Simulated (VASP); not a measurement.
Level of theory: HSE06 screened hybrid, VASP's PBE PAW potentials (set 64) (plane waves; VASP).

VASP input:

**INCAR**
```
! general
SYSTEM    =  Sb atom
PREC      =  Normal
ENCUT     =  520
LREAL     =  .FALSE.
LASPH     =  .TRUE.
ISYM      =  0

! electronic loop
EDIFF     =  1E-6
NELM      =  200
ALGO      =  All
LMAXMIX   =  4

! smearing
ISMEAR    =  0
SIGMA     =  0.01

! functional
GGA       =  PE
LHFCALC   =  .TRUE.
AEXX      =  0.25
HFSCREEN  =  0.2
PRECFOCK  =  Fast

! spin
ISPIN     =  2
MAGMOM    =  3
NUPDOWN   =  3

! output
LWAVE     =  .FALSE.
LCHARG    =  .FALSE.
LORBIT    =  10
```

### KPOINTS
```
Automatic mesh
0
Gamma
1 1 1
0 0 0
```

**POSCAR**
```
Sb atom
1
   12.0000000000     0.0000000000     0.0000000000
    0.0000000000    12.5000000000     0.0000000000
    0.0000000000     0.0000000000    13.0000000000
Sb
1
Direct
  0.0000000000   0.0000000000   0.0000000000
```

POTCAR, in this order: Sb (PBE.64 set). Program: vasp_gam. Read from the step before: WAVECAR.

The run wrote:

OUTCAR:
```
 ion  position               nearest neighbor table
   1  0.000  0.000  0.000-
 Subroutine IBZKPT returns following result:
 Found      1 irreducible k-points:

 Following reciprocal coordinates:
            Coordinates               Weight
  0.000000  0.000000  0.000000      1.000000
 Subroutine IBZKPT_HF returns following result:
   k-points           NKPTS =      1   k-points in BZ     NKDIM =      1   number of bands    NBANDS=      8
   number of dos      NEDOS =    301   number of ions     NIONS =      1
   total plane-waves  NPLWV = 392000
   dimension x,y,z NGX =    70 NGY =   70 NGZ =   80
   dimension x,y,z NGXF=   140 NGYF=  140 NGZF=  160
   ions per type =               1
   PREC   = normal    normal or accurate (medium, high low for compatibility)
   ISTART =      1    job   : 0-new  1-cont  2-samecut
   ICHARG =      0    charge: 1-file 2-atom 10-const
   ISPIN  =      2    spin polarized calculation?
   LNONCOLLINEAR =      F non collinear calculations
   LSORBIT =      F    spin-orbit coupling
   INIWAV =      1    electr: 0-lowe 1-rand  2-diag
   ENCUT  =  520.0 eV  38.22 Ry    6.18 a.u.  22.31 23.24 24.17*2*pi/ulx,y,z
   NELM   =    200;   NELMIN=  2; NELMDL=  0     # of ELM steps
   EDIFF  = 0.1E-05   stopping-criterion for ELM
   LREAL  =      F    real-space projection
   NLSPLINE    = F    spline interpolate recip. space projectors
   LMAXMIX     =    4 max onsite mixed and CHGCAR
   VOSKOWN=      0    Vosko Wilk Nusair interpolation
   EDIFFG = 0.1E-04   stopping-criterion for IOM
   NSW    =      0    number of steps for IOM
   NBLOCK =      1;   KBLOCK =      1    inner block; outer block
   IBRION =     -1    ionic relax: 0-MD 1-quasi-New 2-CG
   NFREE  =      0    steps in history (QN), initial steepest desc. (CG)
   ISIF   =      0    stress and relaxation
   ISYM   =      0    0-nonsym 1-usesym 2-fastsym
   TEIN   =    0.0    initial temperature
   TEBEG  =    0.0;   TEEND  =   0.0 temperature during run
   SMASS  =  -3.00    Nose mass-parameter (am)
   PSTRESS=    0.0 pullay stress
...
```

File OSZICAR:
```
       N       E                     dE             d eps       ncg     rms           ort
SDA:   1    -0.241994826779E+01   -0.24199E+01    0.00000E+00     8   0.137E+00   0.000E+00
CGA:   2    -0.252422083082E+01   -0.10427E+00   -0.10417E+00     8   0.569E-01   0.582E-03
CGA:   3    -0.254414968782E+01   -0.19929E-01   -0.19945E-01     8   0.158E-01  -0.185E-03
CGA:   4    -0.254897858631E+01   -0.48289E-02   -0.48296E-02     8   0.295E-02  -0.133E-04
CGA:   5    -0.254978848954E+01   -0.80990E-03   -0.80982E-03     8   0.450E-03   0.162E-04
CGA:   6    -0.254992094417E+01   -0.13245E-03   -0.13226E-03     8   0.858E-04   0.871E-05
CGA:   7    -0.254994714731E+01   -0.26203E-04   -0.26082E-04     8   0.277E-04   0.465E-05
CGA:   8    -0.254995580597E+01   -0.86587E-05   -0.85955E-05     8   0.783E-05   0.318E-05
CGA:   9    -0.254995831557E+01   -0.25096E-05   -0.24950E-05     8   0.193E-05   0.164E-05
SDA:  10    -0.254995889676E+01   -0.58120E-06   -0.59684E-06     8   0.484E-06   0.696E-06
   1 F= -.25499589E+01 E0= -.25499589E+01  d E =-.614561E-23  mag=     3.0000
```

File OUTCAR:
```
------------------------ aborting loop because EDIFF is reached ----------------------------------------
  volume of cell :     1950.00
      direct lattice vectors                 reciprocal lattice vectors
    12.000000000  0.000000000  0.000000000     0.083333333  0.000000000  0.000000000
     0.000000000 12.500000000  0.000000000     0.000000000  0.080000000  0.000000000
     0.000000000  0.000000000 13.000000000     0.000000000  0.000000000  0.076923077
 POSITION                                       TOTAL-FORCE (eV/Angst)
 -----------------------------------------------------------------------------------
      0.00000      0.00000      0.00000         0.000000      0.000000     -0.000000
 -----------------------------------------------------------------------------------
    total drift:                                0.000000      0.000000     -0.000000
  FREE ENERGIE OF THE ION-ELECTRON SYSTEM (eV)
  ---------------------------------------------------
  free  energy   TOTEN  =        -2.5499588968 eV

  energy  without entropy=       -2.5499588968  energy(sigma->0) =       -2.54995890

  exchange ACFDT corr.  =         0.00000000  see jH, gK, PRB 81, 115126

 total charge

# of ion       s       p       d       tot
------------------------------------------
    1        1.271   1.218   0.000   2.489

 magnetization (x)

# of ion       s       p       d       tot
------------------------------------------
    1       -0.004   1.218   0.000   1.214
```
(Selected blocks of OUTCAR.)

The three p electrons are unpaired with parallel spins, as in the quartet ground state of Sb.

The cell is a free atom in a box.
